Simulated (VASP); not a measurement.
Input:

```xyz
2
Lattice="4.3865 0.0000 0.0000 0.0000 4.3865 0.0000 0.0000 0.0000 4.3865" Properties=species:S:1:pos:R:3 pbc="T T T"
Cs     0.0000     0.0000     0.0000
Br     2.1932     2.1932     2.1932
```

Calculation: PBE GGA, VASP's PBE PAW potentials (set 64) (plane waves; VASP). Numerical set-up: 480 eV cut-off, 8×8×8 Γ-centred mesh, Gaussian smearing of 0.050 eV, potentials Cs_sv Br.

Unless said otherwise, spin-orbit coupling is left out, though it shifts the bands of the heavy elements here.

Each row applies one change to this cell, which was relaxed at other settings and keeps the small stress of the first row; at a fixed cut-off the stress holds a Pulay part, so it need not integrate to ΔE exactly. Stress is in GPa, positive when the cell is compressed; gaps are those on the k-mesh, and 0.00 means metallic.

```
change                      ΔE (meV/atom)   σxx   σyy   σzz  largest shear component, with its sign (GPa)  largest force (eV/Å)  gap (eV)
--------------------------  -------------  ----  ----  ----  --------------------------------------------  --------------------  --------
none                                  0.0  0.06  0.06  0.06                                          0.00                 0.000      4.25
shear strain γ_xy = +0.5 %            0.0  0.06  0.06  0.06                                         -0.02                 0.000      4.25
shear strain γ_xy = -0.5 %            0.0  0.06  0.06  0.06                                          0.02                 0.000      4.25
shear strain γ_xy = +1.0 %            0.1  0.06  0.06  0.06                                         -0.05                 0.000      4.25
shear strain γ_xy = -1.0 %            0.1  0.06  0.06  0.06                                          0.05                 0.000      4.25
shear strain γ_xy = +1.5 %            0.1  0.06  0.06  0.06                                         -0.07                 0.000      4.25
shear strain γ_xy = -1.5 %            0.1  0.06  0.06  0.06                                          0.07                 0.000      4.25
shear strain γ_xy = +2.0 %            0.3  0.06  0.06  0.07                                         -0.10                 0.000      4.25
shear strain γ_xy = -2.0 %            0.3  0.06  0.06  0.07                                          0.10                 0.000      4.25
shear strain γ_xy = +2.5 %            0.4  0.07  0.07  0.07                                         -0.12                 0.000      4.25
shear strain γ_xy = -2.5 %            0.4  0.07  0.07  0.07                                          0.12                 0.000      4.25
shear strain γ_xy = +3.0 %            0.6  0.07  0.07  0.08                                         -0.15                 0.000      4.25
shear strain γ_xy = -3.0 %            0.6  0.07  0.07  0.08                                          0.15                 0.000      4.25
```

Failed runs are left out, and for metals the shear rows, which the mesh's noise covers.

The compound is CsBr in the CsCl type structure.
